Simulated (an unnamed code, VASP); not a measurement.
# CdF2 in two plane-wave programs, part 2 of 3

Aim: how closely do two programs agree when they are given the same cell, functional and k mesh? The cell is taken from a series of runs on this material, whose earlier steps may have relaxed, scaled, displaced or heated it; both programs get it as it stands.

VASP 6.6.1 and the unnamed code.

So far: Set-up; the unnamed code: zone-centre phonons, PBE, pair 1.

### 3. VASP: zone-centre phonons, PBE, pair 1

Level of this step: PBE; plane waves and PAW (Cd, F) (VASP).

The same cell, functional and mesh now go to VASP, with its own data sets.

Lines of VASP's logs that name or quote its potential files are left out.

File INCAR:

```
SYSTEM = CdF2
PREC = Accurate
ENCUT = 600
EDIFF = 1E-08
NELM = 120
ISMEAR = 0
SIGMA = 0.01
LREAL = .FALSE.
ALGO = Normal
GGA = PE
NBANDS = 19
LORBIT = 11
LWAVE = .FALSE.
LCHARG = .FALSE.
ISIF = 2
IBRION = 8
LASPH = .TRUE.
GGA_COMPAT = .FALSE.
EFERMI = MIDGAP
NELMDL = -8
KPAR = 2
```

File POSCAR:

```
CdF2
1.0
    3.5537328323      0.0000000000      0.0000000000
   -1.7768664162      2.9852942237      0.0000000000
    0.0000000000      0.0000000000     27.6000000000
Cd F
1 2
Direct
    0.0000000000      0.0000000000      0.3623188406
    0.3351646403      0.6703292806      0.3996090648
    0.6648353597      0.3296707194      0.3250286164
```

File KPOINTS:

```
Automatic mesh
0
Gamma
9 9 1
0 0 0
```

Potentials, in the order of the species: Cd and F (PBE family, release 64).

Launch:

```
> mpirun -np 2 vasp_std
```

Numbers of over 12 decimals in the logs are rounded to 6 here.

What it wrote:

```text
[banner, memory and clock lines left out]
running    2 mpi-ranks, on    1 nodes
 distrk:  each k-point on    1 cores,    2 groups
 distr:  one band on    1 cores,    1 groups

 POSCAR found type information on POSCAR CdF
 POSCAR found :  2 types and       3 ions
 LDA part: xc-table for (Slater+PW92), standard interpolation
 POSCAR, INCAR and KPOINTS ok, starting setup
 FFT: planning ... GRIDC
 FFT: planning ... GRID_SOFT
 FFT: planning ... GRID
 WAVECAR not read
 entering main loop
       N       E                     dE             d eps       ncg     rms          rms(c)
DAV:   1     0.262086467157E+03    0.26209E+03   -0.10597E+04   982   0.113E+03
DAV:   2     0.179816030496E+02   -0.24410E+03   -0.23348E+03  1375   0.272E+02
DAV:   3    -0.121109415355E+02   -0.30093E+02   -0.30037E+02  1078   0.114E+02
DAV:   4    -0.125316001947E+02   -0.42066E+00   -0.42042E+00  1122   0.154E+01
DAV:   5    -0.125346928725E+02   -0.30927E-02   -0.30923E-02  1114   0.119E+00
DAV:   6    -0.125347294781E+02   -0.36606E-04   -0.36606E-04  1097   0.128E-01
DAV:   7    -0.125347300931E+02   -0.61492E-06   -0.61484E-06  1156   0.138E-02
DAV:   8    -0.125347301057E+02   -0.12657E-07   -0.12639E-07  1133   0.182E-03    0.105E+01
DAV:   9    -0.106615956444E+02    0.18731E+01   -0.72746E+00  1361   0.419E+01    0.766E+00
DAV:  10    -0.106923149280E+02   -0.30719E-01   -0.88163E-01  1007   0.894E+00    0.487E+00
DAV:  11    -0.106753357166E+02    0.16979E-01   -0.27886E-01  1135   0.455E+00    0.102E+00
DAV:  12    -0.106587685703E+02    0.16567E-01   -0.78919E-02  1162   0.289E+00    0.146E-01
DAV:  13    -0.106597453782E+02   -0.97681E-03   -0.51655E-03  1104   0.786E-01    0.164E-01
DAV:  14    -0.106599942824E+02   -0.24890E-03   -0.38679E-04  1167   0.217E-01    0.664E-02
[...]
DAV:  22    -0.106605763664E+02   -0.12246E-05   -0.56214E-08   882   0.128E-03    0.253E-04
DAV:  23    -0.106605773920E+02   -0.10257E-05   -0.51337E-08   946   0.105E-03    0.205E-04
DAV:  24    -0.106605785462E+02   -0.11542E-05   -0.21768E-08   906   0.835E-04    0.151E-04
DAV:  25    -0.106605786972E+02   -0.15101E-06   -0.14183E-09   933   0.369E-04    0.743E-05
DAV:  26    -0.106605788789E+02   -0.18167E-06   -0.12641E-09   892   0.241E-04    0.458E-05
DAV:  27    -0.106605788917E+02   -0.12781E-07    0.59831E-11   960   0.887E-05    0.153E-05
DAV:  28    -0.106605789124E+02   -0.20681E-07    0.49306E-11   801   0.508E-05    0.108E-05
DAV:  29    -0.106605789184E+02   -0.59690E-08    0.13628E-10   905   0.255E-05
   1 F= -.10660579E+02 E0= -.10660579E+02  d E =0.000000E+00
 Linear response reoptimize wavefunctions to high precision
DAV:   1    -0.106605789190E+02   -0.60436E-09    0.13158E-10   828   0.126E-05
DAV:   2    -0.106605789190E+02   -0.30923E-10    0.12649E-10   985   0.228E-06
 Linear response DOF=           6
 Linear response progress:
  Degree of freedom:   1/  6
       N       E                     dE             d eps       ncg     rms          rms(c)
RMM:   1    -0.435590397742E+00   -0.43559E+00   -0.23082E-01  1662   0.322E+00
RMM:   2    -0.432597725971E+00    0.29927E-02   -0.76952E-03  1500   0.561E-01    0.135E-01
RMM:   3    -0.431699387264E+00    0.89834E-03   -0.36763E-04  1476   0.119E-01    0.660E-02
RMM:   4    -0.431009653071E+00    0.68973E-03   -0.12900E-04  1593   0.773E-02    0.173E-02
RMM:   5    -0.430810671262E+00    0.19898E-03   -0.71536E-06  1631   0.217E-02    0.482E-03
RMM:   6    -0.430813533674E+00   -0.28624E-05   -0.63850E-07  1667   0.547E-03    0.753E-04
RMM:   7    -0.430814926054E+00   -0.13924E-05   -0.36950E-08  1691   0.135E-03    0.288E-04
RMM:   8    -0.430813721421E+00    0.12046E-05   -0.48501E-09  1732   0.333E-04    0.465E-05
RMM:   9    -0.430812992325E+00    0.72910E-06   -0.28699E-09  1642   0.156E-04    0.129E-05
RMM:  10    -0.430813013891E+00   -0.21566E-07   -0.23892E-09  1711   0.580E-05    0.336E-06
RMM:  11    -0.430813026668E+00   -0.12777E-07   -0.21921E-09  1695   0.467E-05    0.884E-07
RMM:  12    -0.430813030965E+00   -0.42970E-08   -0.28880E-09  1433   0.426E-05    0.113E-06
 first order change of Fermi-energy  -0.84098E-04
 force on displaced ion       1 direction 1 :  -7.531   0.000   0.000
 Linear response progress:
  Degree of freedom:   2/  6
       N       E                     dE             d eps       ncg     rms          rms(c)
RMM:   1    -0.435121900184E+00   -0.43512E+00   -0.23019E-01  1685   0.322E+00
RMM:   2    -0.432015780673E+00    0.31061E-02   -0.79538E-03  1500   0.567E-01    0.137E-01
RMM:   3    -0.431134405037E+00    0.88138E-03   -0.37913E-04  1484   0.120E-01    0.665E-02
RMM:   4    -0.430465002839E+00    0.66940E-03   -0.13289E-04  1614   0.779E-02    0.173E-02
RMM:   5    -0.430273351789E+00    0.19165E-03   -0.69819E-06  1679   0.213E-02    0.490E-03
RMM:   6    -0.430273478977E+00   -0.12719E-06   -0.48209E-07  1692   0.483E-03    0.962E-04
RMM:   7    -0.430275274179E+00   -0.17952E-05   -0.48887E-08  1713   0.154E-03    0.572E-04
RMM:   8    -0.430274481438E+00    0.79274E-06   -0.16725E-08  1759   0.796E-04    0.704E-05
RMM:   9    -0.430273758529E+00    0.72291E-06   -0.38304E-09  1742   0.159E-04    0.200E-05
RMM:  10    -0.430273494775E+00    0.26375E-06   -0.32108E-09  1755   0.913E-05    0.813E-06
RMM:  11    -0.430273549511E+00   -0.54736E-07   -0.34607E-09  1788   0.897E-05    0.511E-06
[...]
first order change of Fermi-energy  -0.26895E-03
 force on displaced ion       1 direction 2 :   0.000  -8.263  -0.721
 Linear response progress:
  Degree of freedom:   3/  6
       N       E                     dE             d eps       ncg     rms          rms(c)
RMM:   1    -0.465751782540E+00   -0.46575E+00   -0.23694E-01  1904   0.321E+00
RMM:   2    -0.463044755736E+00    0.27070E-02   -0.46431E-03  1587   0.494E-01    0.129E-01
RMM:   3    -0.461571462627E+00    0.14733E-02   -0.54532E-04  1793   0.154E-01    0.798E-02
RMM:   4    -0.460801003169E+00    0.77046E-03   -0.19778E-04  1793   0.962E-02    0.401E-02
RMM:   5    -0.460097399377E+00    0.70360E-03   -0.22561E-04  1800   0.866E-02    0.140E-02
RMM:   6    -0.460087828845E+00    0.95705E-05   -0.66392E-05  1781   0.406E-02    0.533E-03
RMM:   7    -0.460165391858E+00   -0.77563E-04   -0.78660E-06  1800   0.131E-02    0.294E-03
RMM:   8    -0.460179965452E+00   -0.14574E-04   -0.42560E-06  1828   0.806E-03    0.136E-03
RMM:   9    -0.460186076283E+00   -0.61108E-05   -0.44956E-06  1866   0.729E-03    0.482E-04
RMM:  10    -0.460183831929E+00    0.22444E-05   -0.76986E-07  1846   0.273E-03    0.313E-04
RMM:  11    -0.460184924399E+00   -0.10925E-05   -0.33620E-07  1853   0.170E-03    0.142E-04
RMM:  12    -0.460184516694E+00    0.40771E-06   -0.58739E-08  1854   0.794E-04    0.817E-05
RMM:  13    -0.460184768899E+00   -0.25220E-06   -0.69593E-08  1865   0.549E-04    0.413E-05
RMM:  14    -0.460184916781E+00   -0.14788E-06   -0.12068E-07  1849   0.369E-04    0.150E-05
RMM:  15    -0.460184971175E+00   -0.54395E-07   -0.15246E-07  1817   0.176E-04    0.915E-06
RMM:  16    -0.460184901502E+00    0.69673E-07   -0.72687E-08  1834   0.209E-04    0.269E-06
RMM:  17    -0.460184903447E+00   -0.19447E-08   -0.57824E-08  1699   0.117E-04    0.130E-06
 first order change of Fermi-energy  -0.87837E-03
 force on displaced ion       1 direction 3 :   0.000  -0.723 -10.329
 Linear response progress:
  Degree of freedom:   4/  6
       N       E                     dE             d eps       ncg     rms          rms(c)
RMM:   1    -0.530008087751E+00   -0.53001E+00    0.71062E-01  3197   0.479E+00
RMM:   2    -0.527700372079E+00    0.23077E-02   -0.73776E-03  2410   0.680E-01    0.151E-01
RMM:   3    -0.528858308598E+00   -0.11579E-02   -0.38492E-04  2167   0.142E-01    0.866E-02
RMM:   4    -0.530302607521E+00   -0.14443E-02   -0.20575E-04  2307   0.991E-02    0.118E-02
RMM:   5    -0.530288632516E+00    0.13975E-04   -0.91875E-06  2601   0.170E-02    0.406E-03
RMM:   6    -0.530231815863E+00    0.56817E-04   -0.65102E-07  2542   0.559E-03    0.674E-04
RMM:   7    -0.530243055134E+00   -0.11239E-04   -0.54488E-08  2697   0.138E-03    0.335E-04
RMM:   8    -0.530245795335E+00   -0.27402E-05   -0.13739E-08  2701   0.713E-04    0.593E-05
RMM:   9    -0.530245828328E+00   -0.32993E-07   -0.30229E-09  2811   0.135E-04    0.227E-05
RMM:  10    -0.530245849674E+00   -0.21346E-07    0.39898E-09  2788   0.899E-05    0.371E-06
RMM:  11    -0.530245840826E+00    0.88476E-08    0.86874E-09  2766   0.631E-05    0.226E-06
 first order change of Fermi-energy   0.11754E-03
 force on displaced ion       2 direction 1 :  -3.835  -0.001   0.000
 Linear response progress:
  Degree of freedom:   5/  6
       N       E                     dE             d eps       ncg     rms          rms(c)
RMM:   1    -0.529815020091E+00   -0.52982E+00    0.70684E-01  1959   0.479E+00
RMM:   2    -0.527182531803E+00    0.26325E-02   -0.78079E-03  1467   0.693E-01    0.155E-01
RMM:   3    -0.528353829680E+00   -0.11713E-02   -0.39879E-04  1326   0.143E-01    0.884E-02
RMM:   4    -0.529794616942E+00   -0.14408E-02   -0.19581E-04  1432   0.975E-02    0.117E-02
RMM:   5    -0.529793175717E+00    0.14412E-05   -0.84284E-06  1638   0.167E-02    0.454E-03
RMM:   6    -0.529736607789E+00    0.56568E-04   -0.71098E-07  1599   0.596E-03    0.731E-04
RMM:   7    -0.529742373483E+00   -0.57657E-05   -0.38427E-08  1720   0.126E-03    0.365E-04
RMM:   8    -0.529747146769E+00   -0.47733E-05   -0.10759E-08  1582   0.688E-04    0.794E-05
RMM:   9    -0.529747537393E+00   -0.39062E-06   -0.85780E-09  1724   0.229E-04    0.267E-05
RMM:  10    -0.529747568555E+00   -0.31162E-07   -0.86590E-09  1761   0.954E-05    0.115E-05
RMM:  11    -0.529747559037E+00    0.95176E-08   -0.93701E-09  1777   0.896E-05    0.663E-06
 first order change of Fermi-energy  -0.44537E+00
 force on displaced ion       2 direction 2 :   0.000  -4.187  -0.253
 Linear response progress:
  Degree of freedom:   6/  6
       N       E                     dE             d eps       ncg     rms          rms(c)
RMM:   1    -0.566700493474E+00   -0.56670E+00    0.61921E-01  1896   0.467E+00
RMM:   2    -0.561682780318E+00    0.50177E-02   -0.82165E-03  1469   0.712E-01    0.182E-01
RMM:   3    -0.562564984215E+00   -0.88220E-03   -0.63988E-04  1679   0.173E-01    0.100E-01
RMM:   4    -0.563483459983E+00   -0.91848E-03   -0.25093E-04  1572   0.998E-02    0.157E-02
RMM:   5    -0.563557328889E+00   -0.73869E-04   -0.34088E-05  1763   0.311E-02    0.797E-03
RMM:   6    -0.563514041159E+00    0.43288E-04   -0.62817E-06  1691   0.134E-02    0.414E-03
RMM:   7    -0.563410341979E+00    0.10370E-03   -0.31072E-06  1753   0.844E-03    0.205E-03
RMM:   8    -0.563362509894E+00    0.47832E-04   -0.11386E-06  1750   0.433E-03    0.121E-03
RMM:   9    -0.563340538793E+00    0.21971E-04   -0.20270E-06  1821   0.551E-03    0.686E-04
RMM:  10    -0.563337398487E+00    0.31403E-05   -0.76693E-07  1843   0.296E-03    0.375E-04
RMM:  11    -0.563328081094E+00    0.93174E-05   -0.42373E-07  1820   0.210E-03    0.171E-04
RMM:  12    -0.563326686928E+00    0.13942E-05   -0.78815E-08  1863   0.832E-04    0.117E-04
RMM:  13    -0.563324889690E+00    0.17972E-05   -0.29410E-08  1873   0.716E-04    0.621E-05
RMM:  14    -0.563324494555E+00    0.39514E-06   -0.11682E-08  1865   0.316E-04    0.501E-05
RMM:  15    -0.563324030732E+00    0.46382E-06    0.25248E-08  1872   0.346E-04    0.141E-05
RMM:  16    -0.563323840517E+00    0.19022E-06    0.11118E-07  1861   0.226E-04    0.826E-06
RMM:  17    -0.563323808537E+00    0.31980E-07    0.12469E-07  1854   0.152E-04    0.359E-06
RMM:  18    -0.563323754599E+00    0.53938E-07    0.53178E-08  1860   0.148E-04    0.224E-06
RMM:  19    -0.563323758511E+00   -0.39118E-08    0.49586E-08  1712   0.106E-04    0.121E-06
 first order change of Fermi-energy  -0.22336E+01
 force on displaced ion       2 direction 3 :   0.000  -0.263  -5.709
 Linear response finished
```

From OUTCAR (step 3):

```text
ion  position               nearest neighbor table
   1  0.000  0.000  0.362-   3 2.25   2 2.25   3 2.28   2 2.28   3 2.28   2 2.28
   2  0.335  0.670  0.400-   1 2.25   1 2.28   1 2.28
   3  0.665  0.330  0.325-   1 2.25   1 2.28   1 2.28

  LATTYP: Found a base centered orthorhombic cell.
 ALAT       =     3.5537328323
 B/A-ratio  =     1.6800892833
 C/A-ratio  =     7.7664814161

 Subroutine GETGRP returns: Found  4 space group operations
 (whereof  2 operations were pure point group operations)

The static configuration has the point symmetry C_1h.
 The point group associated with its full space group is C_2h.

 Found     25 irreducible k-points:

   k-points           NKPTS =     25   k-points in BZ     NKDIM =     25   number of bands    NBANDS=     19

   dimension x,y,z NGX =    28 NGY =   28 NGZ =  224
   dimension x,y,z NGXF=    56 NGYF=   56 NGZF=  448

   ENCUT  =  600.0 eV  44.10 Ry    6.64 a.u.   7.10  6.94 55.12*2*pi/ulx,y,z

   NELECT =      26.0000    total number of electrons

 k-points in reciprocal lattice and weights: Automatic mesh
   0.00000000  0.00000000  0.00000000       0.012
   0.11111111  0.00000000  0.00000000       0.049
   0.22222222  0.00000000  0.00000000       0.049
   0.33333333  0.00000000  0.00000000       0.049
   0.44444444  0.00000000  0.00000000       0.049
   0.00000000  0.11111111  0.00000000       0.025
   0.11111111  0.11111111  0.00000000       0.049
   0.22222222  0.11111111  0.00000000       0.049
   0.33333333  0.11111111  0.00000000       0.049
[...]
0.00000000  0.44444444  0.00000000       0.025
   0.11111111  0.44444444  0.00000000       0.025

 average (electrostatic) potential at core
       1 -45.6745       2 -84.2957       3 -84.2957

  Total        0.5439009      1.1085401      0.0265470     -0.0000000      0.0198432     -0.0000000
  in kB        2.9761129      6.0657007      0.1452595     -0.0000000      0.1085781     -0.0000000
  external PRESSURE =       3.0623577 kB  Pullay stress =       0.0000000 kB

  energy-cutoff  :      600.00
  volume of cell :      292.81
      direct lattice vectors                 reciprocal lattice vectors
     3.553732832  0.000000000  0.000000000     0.281394254  0.167487679  0.000000000
    -1.776866416  2.985294224  0.000000000     0.000000000  0.334975358  0.000000000
     0.000000000  0.000000000 27.600000000     0.000000000  0.000000000  0.036231884

 POSITION                                       TOTAL-FORCE (eV/Angst)
 -----------------------------------------------------------------------------------
      0.00000      0.00000     10.00000         0.000000      0.000000      0.000000
     -0.00000      2.00113     11.02921        -0.000000      0.010107      0.071257
      1.77687      0.98416      8.97079         0.000000     -0.010107     -0.071257
 -----------------------------------------------------------------------------------
    total drift:                               -0.000000      0.000047     -0.000025

 Eigenvectors and eigenvalues of the dynamical matrix
 ----------------------------------------------------

   1 f  =    9.538363 THz    59.931305 2PiTHz  318.165557 cm-1    39.447484 meV
             X         Y         Z           dx          dy          dz
      0.000000  0.000000 10.000000     0.000000   -0.150136   -0.479300
     -0.000000  2.001130 11.029210    -0.000000    0.182434    0.583595
      1.776866  0.984164  8.970790    -0.000000    0.182434    0.583595

   2 f  =    8.969267 THz    56.355566 2PiTHz  299.182539 cm-1    37.093891 meV
             X         Y         Z           dx          dy          dz
      0.000000  0.000000 10.000000    -0.000000    0.000000   -0.000000
     -0.000000  2.001130 11.029210    -0.000000    0.055023    0.704963
      1.776866  0.984164  8.970790     0.000000   -0.055023   -0.704963

   3 f  =    8.325567 THz    52.311077 2PiTHz  277.711006 cm-1    34.431761 meV
             X         Y         Z           dx          dy          dz
      0.000000  0.000000 10.000000    -0.000000    0.479171   -0.149878
     -0.000000  2.001130 11.029210     0.000000   -0.583648    0.182541
      1.776866  0.984164  8.970790     0.000000   -0.583648    0.182541

   4 f  =    8.070417 THz    50.707927 2PiTHz  269.200141 cm-1    33.376549 meV
             X         Y         Z           dx          dy          dz
      0.000000  0.000000 10.000000    -0.501392   -0.000000    0.000000
     -0.000000  2.001130 11.029210     0.611803    0.000000   -0.000000
      1.776866  0.984164  8.970790     0.611803    0.000000   -0.000000

   5 f  =    7.368761 THz    46.299294 2PiTHz  245.795426 cm-1    30.474735 meV
             X         Y         Z           dx          dy          dz
      0.000000  0.000000 10.000000     0.000000   -0.000000    0.000000
     -0.000000  2.001130 11.029210    -0.000000    0.704963   -0.055023
      1.776866  0.984164  8.970790     0.000000   -0.704963    0.055023

   6 f  =    7.064749 THz    44.389130 2PiTHz  235.654677 cm-1    29.217443 meV
             X         Y         Z           dx          dy          dz
      0.000000  0.000000 10.000000    -0.000000   -0.000000    0.000000
     -0.000000  2.001130 11.029210    -0.707107   -0.000000    0.000000
      1.776866  0.984164  8.970790     0.707107    0.000000   -0.000000

   7 f/i=    0.003388 THz     0.021289 2PiTHz    0.113022 cm-1     0.014013 meV
             X         Y         Z           dx          dy          dz
      0.000000  0.000000 10.000000     0.000000   -0.541955   -0.673774
     -0.000000  2.001130 11.029210     0.000000   -0.222539   -0.276827
      1.776866  0.984164  8.970790     0.000000   -0.222539   -0.276827

   8 f/i=    0.006111 THz     0.038395 2PiTHz    0.203835 cm-1     0.025272 meV
             X         Y         Z           dx          dy          dz
      0.000000  0.000000 10.000000    -0.000000    0.673899   -0.542067
     -0.000000  2.001130 11.029210    -0.000000    0.276675   -0.222403
      1.776866  0.984164  8.970790    -0.000000    0.276675   -0.222403

   9 f/i=    0.011411 THz     0.071699 2PiTHz    0.380637 cm-1     0.047193 meV
             X         Y         Z           dx          dy          dz
      0.000000  0.000000 10.000000     0.865221    0.000000   -0.000000
     -0.000000  2.001130 11.029210     0.354537    0.000000   -0.000000
      1.776866  0.984164  8.970790     0.354537    0.000000   -0.000000

 ELASTIC MODULI CONTR FROM IONIC RELAXATION (kBar)
 Direction    XX          YY          ZZ          XY          YZ          ZX
 --------------------------------------------------------------------------------
 XX         -96.1717    -86.6995    -80.3693      0.0000     14.9624     -0.0000
 YY         -86.6995   -112.8478    -83.4012      0.0000    -29.5730      0.0000
 ZZ         -80.3693    -83.4012    -70.6187      0.0000     -1.0868      0.0000
 XY           0.0000      0.0000      0.0000     -8.7403      0.0000     18.6198
 YZ          14.9624    -29.5730     -1.0868      0.0000    -55.7855      0.0000
 ZX          -0.0000      0.0000      0.0000     18.6198      0.0000    -39.6665
 --------------------------------------------------------------------------------
```

### 4. Comparison

Known differences besides the potentials themselves: fixed occupations in the unnamed code, narrow Gaussian smearing in VASP; the unnamed code cuts the interaction across the vacuum, VASP repeats the sheet without a dipole correction; the data sets hold 34 valence electrons in the unnamed code (on its PAW soft_1 files) and 26 in VASP; the cutoff is 420 eV in the unnamed code and 600 eV in VASP. Total energies have different zeros and are not compared.

Both answers:

```
             quantity  unnamed  VASP  difference
optical mode 1 (cm⁻¹)   225.1  235.7     -4.46 %
optical mode 2 (cm⁻¹)   234.6  245.8     -4.54 %
optical mode 3 (cm⁻¹)   255.9  269.2     -4.96 %
optical mode 4 (cm⁻¹)   265.1  277.7     -4.54 %
optical mode 5 (cm⁻¹)   296.3  299.2     -0.96 %
optical mode 6 (cm⁻¹)   318.2  318.2     +0.03 %
```

Modes are paired by rising frequency, not by their patterns, so a pair may set unlike modes beside each other; they are those without the splitting of longitudinal modes. Where the cell holds vacuum, a pressure given here is an average over it and none of the material.

(Part 2 of 3 ends here.)

[Lines on the potential files, build, host, timing and source positions are cut from VASP's logs without a mark.]

[Logs are printed without paths, hosts, clocks, repeated set-up lines and the standing remarks that a program may print on its own settings, such as how far it seeks lower states.]

[Hosts, paths, dates, database ids (printed as entryN), source tags and the programs' standing remarks are cut or masked in the printed files.]

[VASP runs that did not converge can be left out without a line of their own.]
